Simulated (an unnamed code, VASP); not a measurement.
# InS: VASP beside the unnamed code, part 2 of 2

One calculation is typed for both programs; each brings its own data sets and cutoff. How far apart do they land? The structure shown is the end of the VASP relaxation below.

VASP 6.6.1 and the unnamed code.

So far. Step 4 (Side by side): A gap on the mesh is an upper bound, since the band edges may lie between its points. VASP's last cycles still show a density residual of 3e-03, so its state may not be settled.

## Step 5: VASP: band structure, PBE

Level of this step: PBE; plane waves and PAW (In_d_GW, S_GW) (VASP).

Levels along a path test the potential and the projectors away from the mesh points.

INCAR reads:

```
SYSTEM = InS
PREC = Accurate
ENCUT = 300
EDIFF = 1E-08
NELM = 100
ISMEAR = 0
SIGMA = 0.01
LREAL = .FALSE.
ALGO = Normal
GGA = PE
NBANDS = 25
LORBIT = 11
LWAVE = .TRUE.
LCHARG = .FALSE.
KPAR = 8
```

POSCAR reads:

```
InS
1.0
    3.7888400000      0.0000000000      0.0000000000
   -1.8944200000      3.2812316909      0.0000000000
    0.0000000000      0.0000000000     13.0000000000
In S
2 2
Direct
    0.3333333333      0.6666666667      0.6082746673
    0.3333333333      0.6666666667      0.3917253327
    0.6666666667      0.3333333333      0.7044935505
    0.6666666667      0.3333333333      0.2955064495
```

KPOINTS reads:

```
Automatic mesh
0
Gamma
9 9 1
0 0 0
```

KPOINTS_OPT reads:

```
Line mode
12
Line-mode
Reciprocal
  0.00000000   0.00000000   0.00000000 GAMMA
  0.50000000   0.00000000   0.00000000 M

  0.50000000   0.00000000   0.00000000 M
  0.33333333   0.33333333   0.00000000 K

  0.33333333   0.33333333   0.00000000 K
  0.00000000   0.00000000   0.00000000 GAMMA

  0.00000000   0.00000000   0.00000000 GAMMA
  0.00000000   0.00000000   0.50000000 A

  0.00000000   0.00000000   0.50000000 A
  0.50000000   0.00000000   0.50000000 L

  0.50000000   0.00000000   0.50000000 L
  0.33333333   0.33333333   0.50000000 H

  0.33333333   0.33333333   0.50000000 H
  0.00000000   0.00000000   0.50000000 A

  0.50000000   0.00000000   0.50000000 L
  0.50000000   0.00000000   0.00000000 M

  0.33333333   0.33333333   0.00000000 K
  0.33333333   0.33333333   0.50000000 H
```

Potentials, in the order of the species: In_d_GW and S_GW (PBE family, release 64).

The run is started by

```console
$ mpirun -np 8 vasp_std
```

Numbers of over 12 decimals in the logs are rounded to 6 here.

What it wrote:

```text
[banner, memory and clock lines left out]
running    8 mpi-ranks, on    1 nodes
[...]
[... a notice as in an earlier step ...]

 LDA part: xc-table for (Slater+PW92), standard interpolation
 POSCAR, INCAR and KPOINTS ok, starting setup
[...]
entering main loop
       N       E                     dE             d eps       ncg     rms          rms(c)
DAV:   1     0.447203358956E+03    0.44720E+03   -0.11369E+04   662   0.192E+03
DAV:   2     0.860603907675E+02   -0.36114E+03   -0.34565E+03   748   0.522E+02
DAV:   3    -0.319960865115E+01   -0.89260E+02   -0.87664E+02   998   0.435E+02
DAV:   4    -0.157858861944E+02   -0.12586E+02   -0.12551E+02  1168   0.131E+02
[...]
DAV:  16    -0.152989345371E+02    0.58584E-06   -0.23309E-06  1200   0.184E-02    0.601E-03
DAV:  17    -0.152989342745E+02    0.26261E-06   -0.58322E-07  1008   0.134E-02    0.776E-04
DAV:  18    -0.152989342748E+02   -0.29149E-09   -0.99032E-08   872   0.286E-03
   1 F= -.15298934E+02 E0= -.15298934E+02  d E =-.678977E-29
 Start KPOINTS_OPT (optional k-point list driver)
k-point batch [1-12\108]
       N       E                     dE             ncg
DAV:   1     0.889257469208E+03   -0.43691E+04      694
DAV:   2    -0.317661426541E+04   -0.40659E+04      780
DAV:   3    -0.424281866629E+04   -0.10662E+04     1005
DAV:   4    -0.438151622293E+04   -0.13870E+03     1120
[...]
DAV:  13    -0.438616420529E+04   -0.87102E-07      920
DAV:  14    -0.438616420530E+04   -0.12029E-07      704
DAV:  15    -0.438616420530E+04   -0.16516E-08      616
[...]
k-point batch [97-108\108]
       N       E                     dE             ncg
DAV:   1     0.883073370998E+03   -0.11185E+05      661
DAV:   2    -0.331535032038E+04   -0.41984E+04      706
DAV:   3    -0.432274125676E+04   -0.10074E+04      951
DAV:   4    -0.446993944337E+04   -0.14720E+03     1144
[...]
DAV:  13    -0.447453719397E+04   -0.87713E-07      888
DAV:  14    -0.447453719398E+04   -0.12069E-07      696
DAV:  15    -0.447453719398E+04   -0.15125E-08      624
 writing wavefunctions
```

OUTCAR, selected parts (step 5):

```text
  Total        1.9884488      1.9884488     -0.2361661      0.0000000      0.0000000      0.0000000
  in kB       19.7123538     19.7123538     -2.3412167      0.0000000      0.0000000      0.0000000
  external PRESSURE =      12.3611636 kB  Pullay stress =       0.0000000 kB

 POSITION                                       TOTAL-FORCE (eV/Angst)
 -----------------------------------------------------------------------------------
     -0.00000      2.18749      7.90757         0.000000     -0.000000     -0.002645
     -0.00000      2.18749      5.09243         0.000000     -0.000000      0.002645
      1.89442      1.09374      9.15842        -0.000000      0.000000      0.015888
      1.89442      1.09374      3.84158        -0.000000     -0.000000     -0.015888
 -----------------------------------------------------------------------------------
    total drift:                                0.000000     -0.000000     -0.000000

  FREE ENERGIE OF THE ION-ELECTRON SYSTEM (eV)
  ---------------------------------------------------
  free  energy   TOTEN  =       -15.2989342748 eV

  energy  without entropy=      -15.2989342748  energy(sigma->0) =      -15.29893427

[... 3 further parts left out ...]
[key lines of the parts left out:]
E-fermi :  -0.4974
```

## Step 6: unnamed code: band structure, PBE

The same cell, functional, mesh and smearing now go to the unnamed code, which takes its cutoff from its data sets.

input.yaml reads:

```yaml
crystal:
  lattice:
    - [3.78884, 0.0, 0.0]
    - [-1.89442, 3.2812316909, 0.0]
    - [0.0, 0.0, 13.0]
  atoms:
    - { symbol: In, position: [0.3333333333, 0.6666666667, 0.6082746673] }
    - { symbol: In, position: [0.3333333333, 0.6666666667, 0.3917253327] }
    - { symbol: S, position: [0.6666666667, 0.3333333333, 0.7044935505] }
    - { symbol: S, position: [0.6666666667, 0.3333333333, 0.2955064495] }
hamiltonian:
  xc: pbe
  pseudopotentials: { kind: paw }
kpoints:
  mp_grid: { grid: [9, 9, 1] }
  band_path:
    path:
      - [0.0, 0.0, 0.0]
      - [0.13636, 0.0, 0.0]
      - [0.31818, 0.0, 0.0]
      - [0.5, 0.0, 0.0]
      - [0.4697, 0.06061, 0.0]
      - [0.40909, 0.18182, 0.0]
      - [0.34848, 0.30303, 0.0]
      - [0.30303, 0.30303, 0.0]
      - [0.18182, 0.18182, 0.0]
      - [0.06061, 0.06061, 0.0]
      - [0.0, 0.0, 0.0]
      - [0.0, 0.0, 0.18182]
      - [0.0, 0.0, 0.36364]
      - [0.0, 0.0, 0.5]
      - [0.13636, 0.0, 0.5]
      - [0.31818, 0.0, 0.5]
      - [0.5, 0.0, 0.5]
      - [0.4697, 0.06061, 0.5]
      - [0.40909, 0.18182, 0.5]
      - [0.34848, 0.30303, 0.5]
      - [0.30303, 0.30303, 0.5]
      - [0.18182, 0.18182, 0.5]
      - [0.12121, 0.12121, 0.5]
      - [0.06061, 0.06061, 0.5]
      - [0.5, 0.0, 0.5]
      - [0.5, 0.0, 0.31818]
      - [0.5, 0.0, 0.13636]
      - [0.5, 0.0, 0.0]
      - [0.33333, 0.33333, 0.13636]
      - [0.33333, 0.33333, 0.31818]
      - [0.33333, 0.33333, 0.5]
    npoints: 1
scf:
  occupations: { method: gaussian, width: 0.01 }
  n_extra_bands: 8
output:
  forces: true
  eigenvalues: true
  write_density: true
  write_potential: true
  elf: true
  volumetric_format: npy
```

The run is started by

```console
$ dft run input.yaml --threads 2 --pin off --max-ram 4608MiB --backend cpu --events-out ev --progress --plain --runs-dir out
```

What it wrote:

```text
[...]
Crystal: 4 atoms, lattice volume = 161.617 Å³
Basis set: ecut = 420 eV, 3163 PW (Γ), exchange–correlation on 54×54×180 points (8 copies of the dense FFT grid, shifted against one another)
Bands: 27, of which v1, the nominal top of the filled ones, is band 19 counted from 1 (18 counted from 0)
Symmetry: 12 space group operations
[...]
k-points: 12 of 81 (time reversal used)
[...]
max |Σ_I F_I| component: 5.09e-17 eV/Å
--- Band table (eV; the first three rows and the last of 12) ---
  k-point 0: bands = [... 15 lower, 0.9208, 0.9743, 0.9743, 1.1838, 3.5190, 5.0474, 7.2083, 7.4190, ... 4 higher]
  k-point 1: bands = [... 15 lower, 0.3762, 0.7769, 0.8446, 1.2487, 3.9821, 5.6149, 6.6390, 7.4020, ... 4 higher]
  k-point 2: bands = [... 15 lower, -0.3854, 0.4431, 0.5421, 1.2972, 4.5148, 5.1396, 6.7817, 6.8461, ... 4 higher]
  k-point 11: bands = [... 15 lower, -1.5175, -0.3906, 0.0016, 0.5283, 4.0274, 4.9612, 5.5722, 6.5225, ... 4 higher]
[key lines of the parts left out:]
SCF converged after 6 iterations
Free energy (F): -13001.869524 eV
Fermi energy:    2.408834 eV
```

Elapsed: 6.7 s, on 2 threads of Arm Neoverse V2, shared host; peak memory 0.38 GiB; 12 s of CPU time.

## Step 7: Side by side

What differs besides the data sets and the points named for the pairs above, as far as they apply: the cutoff is 420 eV in the unnamed code and 300 eV in VASP. Total energies have different zeros and are not compared.

The two programs side by side:

| quantity | unnamed code | VASP | difference |
| --- | --- | --- | --- |
| gap over the path points (eV) | 2.191 | 2.182 | +0.009 |

Levels at points of the path, from each program's valence-band top (eV; 4 filled, then empty):

| k (reciprocal lattice) | unnamed code | VASP |
| --- | --- | --- |
| 0.000 0.000 0.000 | -0.39 -0.33 -0.33 -0.12 2.21 3.74 5.90 | -0.39 -0.33 -0.33 -0.12 2.20 3.74 5.90 |
| 0.136 0.000 0.000 | -1.14 -0.60 -0.52 -0.04 2.83 4.44 5.15 | -1.14 -0.59 -0.52 -0.04 2.82 4.44 5.15 |
| 0.318 0.000 0.000 | -1.78 -1.16 -1.04 -0.15 3.01 3.24 4.94 | -1.78 -1.16 -1.04 -0.15 3.01 3.23 4.94 |
| 0.500 0.000 0.000 | -1.58 -1.44 -1.28 -0.77 2.55 2.93 4.53 | -1.58 -1.44 -1.28 -0.77 2.55 2.92 4.53 |
| 0.470 0.061 0.000 | -1.64 -1.54 -1.35 -0.76 2.62 3.01 4.63 | -1.64 -1.54 -1.35 -0.76 2.62 3.00 4.64 |
| 0.409 0.182 0.000 | -2.27 -1.85 -1.37 -0.72 2.83 3.40 4.68 | -2.27 -1.85 -1.37 -0.73 2.83 3.39 4.68 |
| 0.348 0.303 0.000 | -2.80 -1.71 -1.31 -0.77 2.73 3.64 4.27 | -2.80 -1.71 -1.31 -0.77 2.73 3.63 4.27 |
| 0.303 0.303 0.000 | -2.74 -1.78 -1.32 -0.72 2.78 3.62 4.29 | -2.74 -1.78 -1.32 -0.73 2.78 3.61 4.29 |
| 0.182 0.182 0.000 | -1.70 -1.69 -1.47 -0.08 3.52 3.66 4.96 | -1.70 -1.69 -1.47 -0.08 3.51 3.66 4.96 |
| 0.061 0.061 0.000 | -0.87 -0.53 -0.46 -0.06 2.64 4.28 5.38 | -0.87 -0.53 -0.46 -0.06 2.63 4.28 5.38 |

At this near-relaxed geometry the largest component of a force difference is 11 meV/Å. Among the levels compared at these points, filled levels agree within 3 meV and empty ones within 11 meV.

## Step 8: Outcome

```yaml
difference_in_gap_on_the_k_mesh_single_point_pbe: -0.0094 eV
difference_in_gap_over_the_path_points_band_structure_pbe: 0.0091 eV
```

In words: The difference in gap on the k mesh is -0.0094 eV (single point, PBE), within the 0.08 eV picked in this series as the mark of a large difference. VASP's data sets differ among the pairs, so a change from pair to pair isn't the functional's or the coupling's alone. Such differences can come from data sets, numerical settings and the points named under the comparisons, not from the functional's error against experiment.

[Lines on the potential files, build, host, timing and source positions are cut from VASP's logs without a mark.]

[Logs are printed without paths, hosts, clocks, repeated set-up lines and the standing remarks that a program may print on its own settings, such as how far it seeks lower states.]

[Hosts, paths, dates, database ids (printed as entryN), source tags and the programs' standing remarks are cut or masked in the printed files.]
